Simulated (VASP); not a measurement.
# MnSi with optB86b-vdW + U: from relaxation to properties, part 4 of 11

How well does optB86b-vdW + U reproduce what experiment finds for MnSi? The cell is relaxed first, and properties follow on it. The start is a cell from a database of measured crystal structures.

VASP 6.6.1; optB86b-vdW, DFT+U (Mn d 4 eV), spin-polarised from a ferromagnetic start; plane waves and PAW (Mn_pv, Si).

Still holding for the runs below: The magnetic state follows from one typed start and may not be the lowest. The k-mesh is coarse for a metal. A U on the itinerant d states of such a compound is hard to justify; it moves the bands at the Fermi level and favours large moments.

So far, moment of the cell, from the last line of the log (μB): step 2 (full relaxation (optB86b-vdW + U)) 13.6; step 3 (second relaxation) 13.6.

The database entry behind the starting cell differs from later determinations by our own check (0.1 to 0.3 % short, probably kX units), so it need not match the best structure at ambient conditions.

### 4. Single point with fields (optB86b-vdW + U)

The relaxed cell gets a fresh self-consistent run, on a basis set for its own volume, to fix the density and to check the remaining stress.

File INCAR:

```
SYSTEM = MnSi
PREC = Accurate
ENCUT = 400
EDIFF = 1E-06
NELM = 100
ISMEAR = 0
SIGMA = 0.05
LREAL = .FALSE.
ALGO = Normal
GGA = MK
AGGAC = 0
LUSE_VDW = .TRUE.
PARAM1 = 0.1234
PARAM2 = 1
LASPH = .TRUE.
NBANDS = 56
ISPIN = 2
MAGMOM = 4 4 4 4 0 0 0 0
LDAU = .TRUE.
LDAUTYPE = 2
LDAUL = 2 -1
LDAUU = 4 0
LDAUJ = 0 0
LDAUPRINT = 1
LMAXMIX = 4
LORBIT = 11
LWAVE = .FALSE.
LCHARG = .TRUE.
ISIF = 2
LELF = .TRUE.
LVHAR = .TRUE.
```

File POSCAR:

```
MnSi
1.0
    4.8891175910      0.0000000000      0.0000000000
    0.0000000000      4.8891175910      0.0000000000
    0.0000000000      0.0000000000      4.8891175910
Mn Si
4 4
Direct
    0.1443646528      0.1443646528      0.1443646528
    0.3556353472      0.8556353472      0.6443646528
    0.6443646528      0.3556353472      0.8556353472
    0.8556353472      0.6443646528      0.3556353472
    0.8441778057      0.8441778057      0.8441778057
    0.6558221943      0.1558221943      0.3441778057
    0.3441778057      0.6558221943      0.1558221943
    0.1558221943      0.3441778057      0.6558221943
```

File KPOINTS:

```
Automatic mesh
0
Gamma
5 5 5
0 0 0
```

PAW data sets: Mn_pv and Si (PBE family, release 64).

Run with:

```sh
> mpirun -np 4 vasp_std
```

Log:

```text
[banner, memory and clock lines left out]
running    4 mpi-ranks, on    1 nodes
 distrk:  each k-point on    4 cores,    1 groups
 distr:  one band on    1 cores,    4 groups

 POSCAR found type information on POSCAR MnSi
 POSCAR found :  2 types and       8 ions
 [... a notice as in an earlier step ...]

 [... a notice as in an earlier step ...]

 LDA part: xc-table for (Slater+PW92), standard interpolation
 POSCAR, INCAR and KPOINTS ok, starting setup
 FFT: planning ... GRIDC
 FFT: planning ... GRID_SOFT
 FFT: planning ... GRID
 WAVECAR not read
 entering main loop
       N       E                     dE             d eps       ncg     rms          rms(c)
DAV:   1     0.706328236788E+03    0.70633E+03   -0.30783E+04  2616   0.115E+03
DAV:   2     0.158521114124E+02   -0.69048E+03   -0.64799E+03  2472   0.370E+02
DAV:   3    -0.307325516784E+02   -0.46585E+02   -0.44817E+02  2752   0.108E+02
DAV:   4    -0.318108574497E+02   -0.10783E+01   -0.10729E+01  2856   0.157E+01
DAV:   5    -0.318273255772E+02   -0.16468E-01   -0.16466E-01  2688   0.221E+00    0.266E+01
DAV:   6    -0.334184140042E+02   -0.15911E+01   -0.45939E+01  2648   0.569E+01    0.312E+01
DAV:   7    -0.294438344803E+02    0.39746E+01   -0.13440E+01  2640   0.320E+01    0.109E+01
DAV:   8    -0.298187733203E+02   -0.37494E+00   -0.88169E-01  2960   0.416E+00    0.654E+00
DAV:   9    -0.296836626564E+02    0.13511E+00   -0.31480E-01  2992   0.377E+00    0.481E+00
DAV:  10    -0.298050423529E+02   -0.12138E+00   -0.96652E-02  2752   0.214E+00    0.269E+00
DAV:  11    -0.298559880563E+02   -0.50946E-01   -0.30940E-02  3080   0.110E+00    0.657E-01
DAV:  12    -0.298585329135E+02   -0.25449E-02   -0.54022E-03  2712   0.331E-01    0.360E-01
DAV:  13    -0.298593557477E+02   -0.82283E-03   -0.61352E-04  2840   0.137E-01    0.137E-01
DAV:  14    -0.298594386617E+02   -0.82914E-04   -0.10975E-04  2816   0.628E-02    0.866E-02
DAV:  15    -0.298594278121E+02    0.10850E-04   -0.48667E-05  2896   0.417E-02    0.730E-02
DAV:  16    -0.298594694404E+02   -0.41628E-04   -0.19524E-05  2568   0.312E-02    0.281E-02
DAV:  17    -0.298594768864E+02   -0.74460E-05   -0.92399E-06  2696   0.150E-02    0.557E-03
DAV:  18    -0.298594773679E+02   -0.48150E-06   -0.10286E-06  1744   0.487E-03
   1 F= -.29859477E+02 E0= -.29856131E+02  d E =-.669192E-02  mag=    13.5559
```

Elapsed: 24 s, on 4 MPI ranks of Intel Xeon 6975P-C (Granite Rapids), shared host; peak memory 0.93 GiB; 92 s of CPU time.

OUTCAR, selected parts (step 4):

```text
  LATTYP: Found a simple cubic cell.
 ALAT       =     4.8891175910

 Found     11 irreducible k-points:

   ENCUT  =  400.0 eV  29.40 Ry    5.42 a.u.   7.97  7.97  7.97*2*pi/ulx,y,z

   NELECT =      68.0000    total number of electrons

atom =   1  type =  1  l = 2

 onsite density matrix

spin component  1

  0.8850 -0.0096 -0.0030 -0.0096 -0.0004
 -0.0096  0.8850  0.0018 -0.0096 -0.0024
 -0.0030  0.0018  0.8767  0.0012 -0.0000
 -0.0096 -0.0096  0.0012  0.8850  0.0028
 -0.0004 -0.0024 -0.0000  0.0028  0.8767

spin component  2

  0.1212  0.0065 -0.0046  0.0065  0.0118
  0.0065  0.1212 -0.0079  0.0065 -0.0099
 -0.0046 -0.0079  0.1439  0.0125 -0.0000
  0.0065  0.0065  0.0125  0.1212 -0.0019
  0.0118 -0.0099 -0.0000 -0.0019  0.1439

 occupancies and eigenvectors

  o =  0.1079  v =  0.0000  0.0000  0.0000  0.0000  0.0000 -0.7243  0.1945 -0.2339  0.5299  0.3195      0.0000  0.0000  0.0000  0.0000  0.0000  0.0000  0.0000  0.0000  0.0000  0.0000
  o =  0.1079  v =  0.0000  0.0000  0.0000  0.0000  0.0000  0.1936 -0.7241 -0.3195  0.5305 -0.2339      0.0000  0.0000  0.0000  0.0000  0.0000  0.0000  0.0000  0.0000  0.0000  0.0000
  o =  0.1342  v =  0.0000  0.0000  0.0000  0.0000  0.0000 -0.5774 -0.5774 -0.0000 -0.5774 -0.0000      0.0000  0.0000  0.0000  0.0000  0.0000  0.0000  0.0000  0.0000  0.0000  0.0000
  o =  0.1506  v =  0.0000  0.0000  0.0000  0.0000  0.0000  0.2628 -0.2945  0.2281  0.0317  0.8895      0.0000  0.0000  0.0000  0.0000  0.0000  0.0000  0.0000  0.0000  0.0000  0.0000
  o =  0.1506  v =  0.0000  0.0000  0.0000  0.0000  0.0000 -0.1884 -0.1334  0.8895  0.3217 -0.2281      0.0000  0.0000  0.0000  0.0000  0.0000  0.0000  0.0000  0.0000  0.0000  0.0000
  o =  0.8658  v =  0.5774  0.5774 -0.0000  0.5774  0.0000  0.0000  0.0000  0.0000  0.0000  0.0000      0.0000  0.0000  0.0000  0.0000  0.0000  0.0000  0.0000  0.0000  0.0000  0.0000
  o =  0.8760  v = -0.1575  0.0885 -0.9798  0.0690 -0.0503  0.0000  0.0000  0.0000  0.0000  0.0000      0.0000  0.0000  0.0000  0.0000  0.0000  0.0000  0.0000  0.0000  0.0000  0.0000
  o =  0.8760  v =  0.0113  0.1308 -0.0503 -0.1420  0.9798  0.0000  0.0000  0.0000  0.0000  0.0000      0.0000  0.0000  0.0000  0.0000  0.0000  0.0000  0.0000  0.0000  0.0000  0.0000
  o =  0.8953  v =  0.2676 -0.7877 -0.0864  0.5201  0.1730  0.0000  0.0000  0.0000  0.0000  0.0000      0.0000  0.0000  0.0000  0.0000  0.0000  0.0000  0.0000  0.0000  0.0000  0.0000
  o =  0.8953  v = -0.7551  0.1458  0.1730  0.6093  0.0864  0.0000  0.0000  0.0000  0.0000  0.0000      0.0000  0.0000  0.0000  0.0000  0.0000  0.0000  0.0000  0.0000  0.0000  0.0000

atom =   2  type =  1  l = 2

 onsite density matrix

spin component  1

  0.8850  0.0096 -0.0030  0.0096 -0.0004
  0.0096  0.8850 -0.0018 -0.0096  0.0024
 -0.0030 -0.0018  0.8767 -0.0012 -0.0000
  0.0096 -0.0096 -0.0012  0.8850 -0.0028
 -0.0004  0.0024 -0.0000 -0.0028  0.8767

spin component  2

  0.1212 -0.0065 -0.0046 -0.0065  0.0118
 -0.0065  0.1212  0.0079  0.0065  0.0099
 -0.0046  0.0079  0.1439 -0.0125  0.0000
 -0.0065  0.0065 -0.0125  0.1212  0.0019
  0.0118  0.0099  0.0000  0.0019  0.1439

 occupancies and eigenvectors

  o =  0.1079  v =  0.0000  0.0000  0.0000  0.0000  0.0000 -0.4647 -0.7419  0.2007  0.2772  0.3413      0.0000  0.0000  0.0000  0.0000  0.0000  0.0000  0.0000  0.0000  0.0000  0.0000
  o =  0.1079  v =  0.0000  0.0000  0.0000  0.0000  0.0000 -0.5884  0.1082 -0.3413 -0.6966  0.2007      0.0000  0.0000  0.0000  0.0000  0.0000  0.0000  0.0000  0.0000  0.0000  0.0000
  o =  0.1342  v =  0.0000  0.0000  0.0000  0.0000  0.0000 -0.5774  0.5774  0.0000  0.5774  0.0000      0.0000  0.0000  0.0000  0.0000  0.0000  0.0000  0.0000  0.0000  0.0000  0.0000
  o =  0.1506  v =  0.0000  0.0000  0.0000  0.0000  0.0000  0.2854  0.2743  0.1087  0.0110  0.9118      0.0000  0.0000  0.0000  0.0000  0.0000  0.0000  0.0000  0.0000  0.0000  0.0000
  o =  0.1506  v =  0.0000  0.0000  0.0000  0.0000  0.0000 -0.1520  0.1711  0.9118 -0.3231 -0.1087      0.0000  0.0000  0.0000  0.0000  0.0000  0.0000  0.0000  0.0000  0.0000  0.0000
  o =  0.8658  v =  0.5774 -0.5774 -0.0000 -0.5774  0.0000  0.0000  0.0000  0.0000  0.0000  0.0000      0.0000  0.0000  0.0000  0.0000  0.0000  0.0000  0.0000  0.0000  0.0000  0.0000
  o =  0.8760  v =  0.1579  0.0765  0.9714  0.0814  0.1376  0.0000  0.0000  0.0000  0.0000  0.0000      0.0000  0.0000  0.0000  0.0000  0.0000  0.0000  0.0000  0.0000  0.0000  0.0000
  o =  0.8760  v = -0.0029 -0.1381 -0.1376  0.1353  0.9714  0.0000  0.0000  0.0000  0.0000  0.0000      0.0000  0.0000  0.0000  0.0000  0.0000  0.0000  0.0000  0.0000  0.0000  0.0000
  o =  0.8953  v = -0.1069  0.6341  0.0022 -0.7410  0.1934  0.0000  0.0000  0.0000  0.0000  0.0000      0.0000  0.0000  0.0000  0.0000  0.0000  0.0000  0.0000  0.0000  0.0000  0.0000
  o =  0.8953  v =  0.7939  0.4895 -0.1934  0.3044  0.0022  0.0000  0.0000  0.0000  0.0000  0.0000      0.0000  0.0000  0.0000  0.0000  0.0000  0.0000  0.0000  0.0000  0.0000  0.0000

atom =   3  type =  1  l = 2

 onsite density matrix

spin component  1

  0.8850  0.0096  0.0030 -0.0096  0.0004
  0.0096  0.8850  0.0018  0.0096 -0.0024
  0.0030  0.0018  0.8767 -0.0012 -0.0000
 -0.0096  0.0096 -0.0012  0.8850 -0.0028
  0.0004 -0.0024 -0.0000 -0.0028  0.8767

spin component  2

  0.1212 -0.0065  0.0046  0.0065 -0.0118
 -0.0065  0.1212 -0.0079 -0.0065 -0.0099
[...]
o =  0.8953  v =  0.7734  0.5675  0.1914 -0.2059 -0.0272  0.0000  0.0000  0.0000  0.0000  0.0000      0.0000  0.0000  0.0000  0.0000  0.0000  0.0000  0.0000  0.0000  0.0000  0.0000

atom =   4  type =  1  l = 2

 onsite density matrix

spin component  1

  0.8850 -0.0096  0.0030  0.0096  0.0004
 -0.0096  0.8850 -0.0018  0.0096  0.0024
  0.0030 -0.0018  0.8767  0.0012 -0.0000
  0.0096  0.0096  0.0012  0.8850  0.0028
  0.0004  0.0024 -0.0000  0.0028  0.8767

spin component  2

  0.1212  0.0065  0.0046 -0.0065 -0.0118
  0.0065  0.1212  0.0079 -0.0065  0.0099
  0.0046  0.0079  0.1439  0.0125  0.0000
 -0.0065 -0.0065  0.0125  0.1212 -0.0019
 -0.0118  0.0099  0.0000 -0.0019  0.1439

 occupancies and eigenvectors

  o =  0.1079  v =  0.0000  0.0000  0.0000  0.0000  0.0000 -0.7495  0.3913  0.1340 -0.3582 -0.3726      0.0000  0.0000  0.0000  0.0000  0.0000  0.0000  0.0000  0.0000  0.0000  0.0000
  o =  0.1079  v =  0.0000  0.0000  0.0000  0.0000  0.0000 -0.0191 -0.6395  0.3726 -0.6586  0.1340      0.0000  0.0000  0.0000  0.0000  0.0000  0.0000  0.0000  0.0000  0.0000  0.0000
  o =  0.1342  v =  0.0000  0.0000  0.0000  0.0000  0.0000 -0.5774 -0.5774 -0.0000  0.5774  0.0000      0.0000  0.0000  0.0000  0.0000  0.0000  0.0000  0.0000  0.0000  0.0000  0.0000
  o =  0.1506  v =  0.0000  0.0000  0.0000  0.0000  0.0000 -0.3087  0.2375 -0.0637 -0.0713  0.9160      0.0000  0.0000  0.0000  0.0000  0.0000  0.0000  0.0000  0.0000  0.0000  0.0000
  o =  0.1506  v =  0.0000  0.0000  0.0000  0.0000  0.0000 -0.0960 -0.2194 -0.9160 -0.3154 -0.0637      0.0000  0.0000  0.0000  0.0000  0.0000  0.0000  0.0000  0.0000  0.0000  0.0000
  o =  0.8658  v =  0.5774  0.5774 -0.0000 -0.5774 -0.0000  0.0000  0.0000  0.0000  0.0000  0.0000      0.0000  0.0000  0.0000  0.0000  0.0000  0.0000  0.0000  0.0000  0.0000  0.0000
  o =  0.8760  v = -0.1579  0.0791  0.9739 -0.0788  0.1187  0.0000  0.0000  0.0000  0.0000  0.0000      0.0000  0.0000  0.0000  0.0000  0.0000  0.0000  0.0000  0.0000  0.0000  0.0000
  o =  0.8760  v = -0.0002 -0.1366 -0.1187 -0.1368  0.9739  0.0000  0.0000  0.0000  0.0000  0.0000      0.0000  0.0000  0.0000  0.0000  0.0000  0.0000  0.0000  0.0000  0.0000  0.0000
  o =  0.8953  v =  0.2816 -0.7903  0.0896 -0.5087 -0.1713  0.0000  0.0000  0.0000  0.0000  0.0000      0.0000  0.0000  0.0000  0.0000  0.0000  0.0000  0.0000  0.0000  0.0000  0.0000
  o =  0.8953  v = -0.7499  0.1311 -0.1713 -0.6189 -0.0896  0.0000  0.0000  0.0000  0.0000  0.0000      0.0000  0.0000  0.0000  0.0000  0.0000  0.0000  0.0000  0.0000  0.0000  0.0000

 E-fermi :   8.9472

 spin component 1
 k-point     1 :       0.0000    0.0000    0.0000
  band No.  band energies     occupation
    ...
     35       5.8391      1.00000
     36       5.8391      1.00000
     37       6.3974      1.00000
     38       6.3974      1.00000
     39       6.3974      1.00000
     40       9.2348      0.00000
     41       9.2348      0.00000
     42       9.2348      0.00000
     43      10.0720      0.00000
     44      10.0720      0.00000
    ...

 k-point     2 :       0.2000    0.0000    0.0000
  band No.  band energies     occupation
    ...
     37       6.3293      1.00000
     38       6.3892      1.00000
     39       7.7241      1.00000
     40       8.2250      1.00000
     41       8.5670      1.00000
     42       9.0214      0.01804
     43       9.2366      0.00000
     44      10.5078      0.00000
     45      10.9915      0.00000
     46      11.0530      0.00000
    ...

 k-point     3 :       0.4000    0.0000    0.0000
  band No.  band energies     occupation
    ...
     38       6.3500      1.00000
     39       7.7210      1.00000
     40       8.0036      1.00000
     41       8.0301      1.00000
     42       8.1141      1.00000
     43      10.1967      0.00000
     44      11.0530      0.00000
     45      11.4805      0.00000
     46      11.4877      0.00000
     47      11.9528      0.00000
    ...

 k-point     4 :       0.2000    0.2000    0.0000
  band No.  band energies     occupation
    ...
     37       6.3460      1.00000
     38       6.7497      1.00000
     39       7.6066      1.00000
     40       8.1671      1.00000
     41       8.4662      1.00000
     42       9.1536      0.00000
     43       9.3932      0.00000
     44       9.8228      0.00000
     45      11.0231      0.00000
     46      11.3615      0.00000
    ...

Total vdW correction in eV:     10.6227877

  Total        0.0293479      0.0293479      0.0293479      0.0000000      0.0000000      0.0000000
  in kB        0.4023425      0.4023425      0.4023425      0.0000000      0.0000000      0.0000000
  external PRESSURE =       0.4023425 kB  Pullay stress =       0.0000000 kB

  energy-cutoff  :      400.00
  volume of cell :      116.87
      direct lattice vectors                 reciprocal lattice vectors
     4.889117591  0.000000000  0.000000000     0.204535886  0.000000000  0.000000000
     0.000000000  4.889117591  0.000000000     0.000000000  0.204535886  0.000000000
     0.000000000  0.000000000  4.889117591     0.000000000  0.000000000  0.204535886

 POSITION                                       TOTAL-FORCE (eV/Angst)
 -----------------------------------------------------------------------------------
      0.70582      0.70582      0.70582         0.001658      0.001658      0.001658
      1.73874      4.18330      3.15037        -0.001658     -0.001658      0.001658
      3.15037      1.73874      4.18330         0.001658     -0.001658     -0.001658
      4.18330      3.15037      1.73874        -0.001658      0.001658     -0.001658
      4.12728      4.12728      4.12728         0.002662      0.002662      0.002662
      3.20639      0.76183      1.68273        -0.002662     -0.002662      0.002662
      1.68273      3.20639      0.76183         0.002662     -0.002662     -0.002662
      0.76183      1.68273      3.20639        -0.002662      0.002662     -0.002662
 -----------------------------------------------------------------------------------
    total drift:                                0.000001      0.000000      0.000000

  FREE ENERGIE OF THE ION-ELECTRON SYSTEM (eV)
  ---------------------------------------------------
  free  energy   TOTEN  =       -29.8594773679 eV

  energy  without entropy=      -29.8527854513  energy(sigma->0) =      -29.85613141

Total vdW correction in eV:     10.6227927

[... 7 parts as in an earlier step ...]

[... 10 further parts left out ...]
```

With spin, VASP writes an ELF for each channel.

This step gave:

- SCF cycles: 18
- pressure: 0.04023 GPa

Valence electrons inside each PAW sphere by angular momentum. Sphere charges, by row:

| atom | s (e) | p (e) | d (e) | tot (e) |
| --- | --- | --- | --- | --- |
| Mn1 | 0.291 | 6.276 | 5.035 | 11.6 |
| Mn2 | 0.291 | 6.276 | 5.035 | 11.6 |
| Mn3 | 0.291 | 6.276 | 5.035 | 11.6 |
| Mn4 | 0.291 | 6.276 | 5.035 | 11.6 |
| Si5 | 0.797 | 0.816 | 0 | 1.613 |
| Si6 | 0.797 | 0.816 | 0 | 1.613 |
| Si7 | 0.797 | 0.816 | 0 | 1.613 |
| Si8 | 0.797 | 0.816 | 0 | 1.613 |

Spin density in the ac plane at fractional y = 0.144, with atoms of Mn and Si within 0.2 Å of it.

Ten even steps from '0' (0.0 e/Å³) to '9' (5.1 e/Å³), each cell a mean:
```
00000000000000
00000000000000
00000000000000
00000000000000
00000000000000
00000000000000
00000000000000
00000000000000
00000000000000
00000000000000
13520000000000
27950000000000
15730000000000
01210000000000
```
Columns run along a (4.9 Å), rows up along c (4.9 Å). Atoms in or near the plane, at fractional coordinates: Mn at (0.14, 0.14), Si at (0.66, 0.34).

Valence density in the ac plane at fractional y = 0.144, with atoms of Mn and Si within 0.2 Å of it. It is the smooth field of the valence electrons, not physical close to the nuclei.

Ten steps, logarithmic in the rise over the least value, from '0' (0 e/Å³) to '9' (15 e/Å³), each cell a mean:
```
22222111222222
22222112222222
22222212222222
22222211222211
22222222222111
22222222222111
12222222222211
12222222222221
22222222101222
34532222202222
58873222222222
69985222222222
68984212222222
36652111222222
```
Columns run along a (4.9 Å), rows up along c (4.9 Å). Atoms in or near the plane, at fractional coordinates: Mn at (0.14, 0.14), Si at (0.66, 0.34).

Electrostatic potential energy in the ac plane at fractional y = 0.144, with atoms of Mn and Si within 0.2 Å of it. With pseudopotentials it is smooth inside the atoms' cores, unlike the true potential.

Ten even steps from '0' (-67 eV) to '9' (1 eV), each cell a mean:
```
98899999999999
99999999989999
99999999999999
99999999999999
98889999999999
99899999999999
99999999878999
99999997313799
99999985000599
86679985000589
53347997424898
42236999878998
53236999999998
75468999999999
```
Columns run along a (4.9 Å; values clipped at the 3rd and 97th percentile), rows up along c (4.9 Å). Atoms in or near the plane, at fractional coordinates: Mn at (0.14, 0.14), Si at (0.66, 0.34).

In this run the pressure is 0.04 GPa, small enough to go on.

(Continued in part 5 of 11.)

[Lines on the potential files, build, host, timing and source positions are cut from VASP's logs without a mark.]

[Logs are printed without paths, hosts, clocks, repeated set-up lines and the standing remarks that a program may print on its own settings, such as how far it seeks lower states.]

[Hosts, paths, dates, database ids (printed as entryN), source tags and the programs' standing remarks are cut or masked in the printed files.]

[A measured line is paired with the nearest computed mode of its activity, which favours agreement.]

[In band tables of VASP the shares of atoms and orbitals are scaled to a sum of 1 inside the atoms' spheres.]
